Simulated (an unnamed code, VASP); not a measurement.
**Te3Pb4Se in two plane-wave programs**

One calculation is typed for both programs; each brings its own data sets. How far apart do they land? The cell is generated by rule, not measured, and may not be a known phase. The cell is taken from a series of runs on this material, whose earlier steps may have relaxed, scaled, displaced or heated it; both programs get it as it stands.

Method: plane waves, with VASP 6.6.1 beside it; HSE06, in the unnamed code.

The structure was built from a prototype and need not be the compound's stable phase.

## 1. The starting structure

Symmetry: Cmmm, No. 65, orthorhombic system. Conventional cell: a = 8.910 Å, b = 12.599 Å, c = 4.454 Å, α = 90.00°, β = 90.00°, γ = 90.00°. Nearest to Te lie 6 Pb at 3.15 Å. Te has 6 Pb at 3.22 Å nearest. Nearest to Se lie 6 Pb at 3.08 to 3.09 Å. Nearest to Pb lie 2 Se at 3.09 Å and 4 Te at 3.15 to 3.22 Å. Pb has 1 Se at 3.08 Å and 5 Te at 3.15 to 3.22 Å nearest. It derives from PbTe. Farther neighbours and most contacts between anions are not listed.

## 2. VASP: single point, HSE06

With cell and atoms fixed, the geometry can't cause a difference; cores, projectors, grids and the points listed under the comparison can.

Lines of VASP's logs that name or quote its potential files are left out.

The run reads the wave functions of an earlier VASP run, which isn't shown here.

Contents of INCAR:

```
SYSTEM = Te3Pb4Se
PREC = Accurate
ENCUT = 400
EDIFF = 1E-06
NELM = 100
ISMEAR = 0
SIGMA = 0.01
LREAL = .FALSE.
ALGO = Normal
LHFCALC = .TRUE.
AEXX = 0.25
GGA = PE
HFSCREEN = 0.208
LASPH = .TRUE.
NBANDS = 99
PRECFOCK = Fast
LORBIT = 11
LWAVE = .FALSE.
LCHARG = .FALSE.
ISIF = 2
```

Contents of POSCAR:

```
Te3Pb4Se
1.0
    0.0000000000      6.3001038091      6.3001038091
    6.2995900190      0.0008400511      6.2992637579
    6.2995900190      6.2992637579      0.0008400511
Te Se Pb
6 2 8
Direct
    0.2500000000      0.2500000000      0.2500000000
    0.2500000000      0.2500000000      0.7500000000
    0.2500000000      0.7500000000      0.2500000000
    0.2500000000      0.7500000000      0.7500000000
    0.7500000000      0.2500000000      0.2500000000
    0.7500000000      0.7500000000      0.7500000000
    0.7500000000      0.2500000000      0.7500000000
    0.7500000000      0.7500000000      0.2500000000
    0.9896998121      0.0000000000      0.0000000000
    0.9947390340      0.0052609660      0.5052609660
    0.9947390340      0.5052609660      0.0052609660
    0.9896998121      0.5000000000      0.5000000000
    0.5103001879      0.0000000000      0.0000000000
    0.5052609660      0.9947390340      0.4947390340
    0.5052609660      0.4947390340      0.9947390340
    0.5103001879      0.5000000000      0.5000000000
```

Contents of KPOINTS:

```
Automatic mesh
0
Gamma
2 2 2
0 0 0
```

PAW data sets: Te, Se and Pb_d (PBE family, release 64).

Command:

```
$ export OMP_NUM_THREADS=3
$ mpirun -np 1 vasp_std
```

Numbers of over 12 decimals in the logs are rounded to 6 here.

Log:

```text
[banner, memory and clock lines left out]
running    1 mpi-ranks, on    1 nodes
 distrk:  each k-point on    1 cores,    1 groups
 distr:  one band on    1 cores,    1 groups
 Offloading initialized ...    1 GPUs detected
 POSCAR found type information on POSCAR TeSePb
 POSCAR found :  3 types and      16 ions
 LDA part: xc-table for (Slater+PW92), standard interpolation
 found WAVECAR, reading the header
 POSCAR, INCAR and KPOINTS ok, starting setup
 FFT: planning ... GRIDC
 FFT: planning ... GRID_SOFT
 FFT: planning ... GRID
 reading WAVECAR
 the WAVECAR file was read successfully
 initial charge from wavefunction
 entering main loop
       N       E                     dE             d eps       ncg     rms          rms(c)
DAV:   1    -0.727226009437E+02   -0.72723E+02   -0.75097E+00  1022   0.125E+01    0.220E+01
DAV:   2    -0.727896123261E+02   -0.67011E-01   -0.34974E-01  1364   0.191E+00    0.154E+01
DAV:   3    -0.727792044625E+02    0.10408E-01   -0.16526E-02  1204   0.679E-01    0.957E+00
DAV:   4    -0.727764879764E+02    0.27165E-02   -0.48891E-03  1140   0.333E-01    0.578E+00
DAV:   5    -0.727760915593E+02    0.39642E-03   -0.11433E-03  1164   0.155E-01    0.347E+00
DAV:   6    -0.727759404493E+02    0.15111E-03   -0.13776E-04  1180   0.657E-02    0.208E+00
DAV:   7    -0.727758936340E+02    0.46815E-04   -0.49991E-05  1089   0.322E-02    0.124E+00
DAV:   8    -0.727758864659E+02    0.71681E-05   -0.14781E-05   921   0.156E-02    0.740E-01
DAV:   9    -0.727758892956E+02   -0.28297E-05   -0.48761E-06   868   0.835E-03    0.441E-01
DAV:  10    -0.727758938553E+02   -0.45596E-05   -0.16541E-06   708   0.465E-03    0.264E-01
DAV:  11    -0.727758973828E+02   -0.35275E-05   -0.89045E-07   596   0.477E-03    0.157E-01
DAV:  12    -0.727758997528E+02   -0.23700E-05   -0.46091E-07   580   0.334E-03    0.942E-02
DAV:  13    -0.727759012758E+02   -0.15231E-05   -0.29403E-07   588   0.232E-03    0.559E-02
DAV:  14    -0.727759021746E+02   -0.89881E-06   -0.12533E-07   580   0.181E-03
   1 F= -.72775902E+02 E0= -.72775902E+02  d E =-.278445E-14
```

Hardware: 1 × NVIDIA H100 80GB HBM3 (shared with other runs) with 1 MPI rank × 3 threads of AMD EPYC 7R13 (Zen 3), shared host.

From OUTCAR (step 2):

```text
ion  position               nearest neighbor table
   1  0.250  0.250  0.250-  10 3.15  11 3.15  14 3.15  15 3.15  12 3.15  13 3.15
   2  0.250  0.250  0.750-   9 3.22  12 3.22  13 3.22  16 3.22  14 3.22  11 3.22
   3  0.250  0.750  0.250-   9 3.22  12 3.22  13 3.22  16 3.22  15 3.22  10 3.22
   4  0.250  0.750  0.750-  10 3.15  11 3.15  14 3.15  15 3.15   9 3.15  16 3.15
   5  0.750  0.250  0.250-  10 3.15  11 3.15  14 3.15  15 3.15   9 3.15  16 3.15
   6  0.750  0.750  0.750-  10 3.15  11 3.15  14 3.15  15 3.15  12 3.15  13 3.15
   7  0.750  0.250  0.750-  10 3.08  15 3.08  12 3.09  13 3.09   9 3.09  16 3.09
   8  0.750  0.750  0.250-  11 3.08  14 3.08  12 3.09  13 3.09   9 3.09  16 3.09
   9  0.990  0.000  0.000-   7 3.09   8 3.09   5 3.15   4 3.15   2 3.22   3 3.22
  10  0.995  0.005  0.505-   7 3.08   6 3.15   5 3.15   4 3.15   1 3.15   3 3.22
  11  0.995  0.505  0.005-   8 3.08   6 3.15   5 3.15   4 3.15   1 3.15   2 3.22
  12  0.990  0.500  0.500-   7 3.09   8 3.09   6 3.15   1 3.15   3 3.22   2 3.22
  13  0.510  0.000  0.000-   7 3.09   8 3.09   6 3.15   1 3.15   3 3.22   2 3.22
  14  0.505  0.995  0.495-   8 3.08   6 3.15   5 3.15   4 3.15   1 3.15   2 3.22
  15  0.505  0.495  0.995-   7 3.08   6 3.15   5 3.15   4 3.15   1 3.15   3 3.22
  16  0.510  0.500  0.500-   7 3.09   8 3.09   5 3.15   4 3.15   2 3.22   3 3.22

  LATTYP: Found a body centered orthorhombic cell.
 ALAT       =     8.9073162277
 B/A-ratio  =     1.0002667496
 C/A-ratio  =     1.4144754397

 Subroutine GETGRP returns: Found  8 space group operations
 (whereof  4 operations were pure point group operations)

The static configuration has the point symmetry C_2v.
 The point group associated with its full space group is D_2h.

 Found      5 irreducible k-points:

   k-points           NKPTS =      5   k-points in BZ     NKDIM =      8   number of bands    NBANDS=     99

   dimension x,y,z NGX =    60 NGY =   60 NGZ =   60
   dimension x,y,z NGXF=   120 NGYF=  120 NGZF=  120

   ENCUT  =  400.0 eV  29.40 Ry    5.42 a.u.  14.53 14.53 14.53*2*pi/ulx,y,z

   NELECT =     160.0000    total number of electrons

 k-points in reciprocal lattice and weights: Automatic mesh
   0.00000000  0.00000000  0.00000000       0.125
   0.50000000  0.00000000  0.00000000       0.250
   0.00000000  0.50000000  0.00000000       0.250
   0.50000000  0.50000000  0.00000000       0.250
   0.00000000  0.50000000  0.50000000       0.125

  exchange ACFDT corr.  =         0.00000000  see jH, gK, PRB 81, 115126

 average (electrostatic) potential at core
       1 -84.2255       2 -84.0944       3 -84.0944       4 -84.2255       5 -84.2255
       6 -84.2255       7 -48.2663       8 -48.2663       9 -85.6867      10 -85.6556
      11 -85.6556      12 -85.6867      13 -85.6867      14 -85.6556      15 -85.6556
      16 -85.6867

 E-fermi :   5.8523

 k-point     1 :       0.0000    0.0000    0.0000
  band No.  band energies     occupation
    ...
     76       4.4437      2.00000
     77       5.7129      2.00000
     78       5.7210      2.00000
     79       5.7986      2.00000
     80       5.8009      2.00000
     81       6.4362      0.00000
     82       6.4554      0.00000
     83       6.8172      0.00000
     84       6.8368      0.00000
     85       7.2722      0.00000
    ...

 k-point     2 :       0.5000    0.0000    0.0000
  band No.  band energies     occupation
    ...
     76       3.8539      2.00000
     77       4.2562      2.00000
     78       4.2759      2.00000
     79       4.8319      2.00000
     80       4.8886      2.00000
     81       8.2125      0.00000
     82       8.3508      0.00000
     83       8.6717      0.00000
     84       8.6854      0.00000
     85       8.7643      0.00000
    ...

 k-point     3 :       0.0000    0.5000    0.0000
  band No.  band energies     occupation
    ...
     76       4.0467      2.00000
     77       4.0805      2.00000
     78       4.0805      2.00000
     79       4.8601      2.00000
     80       4.8601      2.00000
     81       8.2589      0.00000
     82       8.2589      0.00000
     83       8.7210      0.00000
     84       8.7210      0.00000
     85       8.7214      0.00000
    ...

  Total        9.5463651      9.5207348      9.5207348     -0.0000000     -0.0064319     -0.0000000
  in kB       30.5933308     30.5111930     30.5111930     -0.0000000     -0.0206125     -0.0000000
  external PRESSURE =      30.5385723 kB  Pullay stress =       0.0000000 kB

  energy-cutoff  :      400.00
  volume of cell :      499.94
      direct lattice vectors                 reciprocal lattice vectors
     0.000000000  6.300103809  6.300103809    -0.079370244  0.079363772  0.079363772
     6.299590019  0.000840051  6.299263758     0.079370244 -0.079384942  0.079384942
     6.299590019  6.299263758  0.000840051     0.079370244  0.079384942 -0.079384942

 POSITION                                       TOTAL-FORCE (eV/Angst)
 -----------------------------------------------------------------------------------
      3.14980      3.15005      3.15005        -0.000000     -0.000000      0.000000
      6.29959      6.29968      3.15047         0.000000     -0.000000      0.000000
      6.29959      3.15047      6.29968         0.000000      0.000000      0.000000
      9.44939      6.30010      6.30010        -0.000000     -0.000000      0.000000
      3.14980      6.30010      6.30010         0.000000      0.000000      0.000000
      9.44939      9.45016      9.45016         0.000000      0.000000      0.000000
      6.29959      9.44974      6.30052         0.000000      0.000000      0.000000
      6.29959      6.30052      9.44974         0.000000     -0.000000      0.000000
      0.00000      6.23521      6.23521         0.000000      0.008876      0.008876
      3.21608      9.44974      6.30052        -0.005496      0.000000      0.000000
      3.21608      6.30052      9.44974        -0.005496      0.000000      0.000000
      6.29959      9.38526      9.38526         0.000000      0.008876      0.008876
      0.00000      3.21494      3.21494         0.000000     -0.008876     -0.008876
      9.38310      6.30052      9.44974         0.005496     -0.000000     -0.000000
      9.38310      9.44974      6.30052         0.005496     -0.000000     -0.000000
      6.29959      6.36500      6.36500         0.000000     -0.008876     -0.008876
 -----------------------------------------------------------------------------------
    total drift:                               -0.000001     -0.000004     -0.000002

  FREE ENERGIE OF THE ION-ELECTRON SYSTEM (eV)
  ---------------------------------------------------
  free  energy   TOTEN  =       -72.7759021746 eV

  energy  without entropy=      -72.7759021746  energy(sigma->0) =      -72.77590217

 total charge
# of ion       s       p       d       tot
------------------------------------------
    1        1.337   2.183   0.022   3.542
    2        1.331   2.166   0.018   3.515
    3        1.331   2.166   0.018   3.515
    4        1.337   2.183   0.022   3.542
    5        1.337   2.183   0.022   3.542
    6        1.337   2.183   0.022   3.542
    7        1.479   2.367   0.016   3.862
    8        1.479   2.367   0.016   3.862
    9        1.499   0.537   9.843  11.879
   10        1.496   0.563   9.844  11.902
   11        1.496   0.563   9.844  11.902
   12        1.499   0.537   9.843  11.879
   13        1.499   0.537   9.843  11.879
   14        1.496   0.563   9.844  11.902
   15        1.496   0.563   9.844  11.902
   16        1.499   0.537   9.843  11.879
--------------------------------------------------
tot         22.946  22.198  78.903 124.048

[... 2 further parts left out ...]
```

The gap is read on the k-mesh alone, so it is an upper bound where the band edges lie off the mesh.

(Part 1 of 2 ends here.)

[Lines on the potential files, build, host, timing and source positions are cut from VASP's logs without a mark.]

[Logs are printed without paths, hosts, clocks, repeated set-up lines and the standing remarks that a program may print on its own settings, such as how far it seeks lower states.]

[Hosts, paths, dates, database ids (printed as entryN), source tags and the programs' standing remarks are cut or masked in the printed files.]

[VASP runs that did not converge can be left out without a line of their own.]
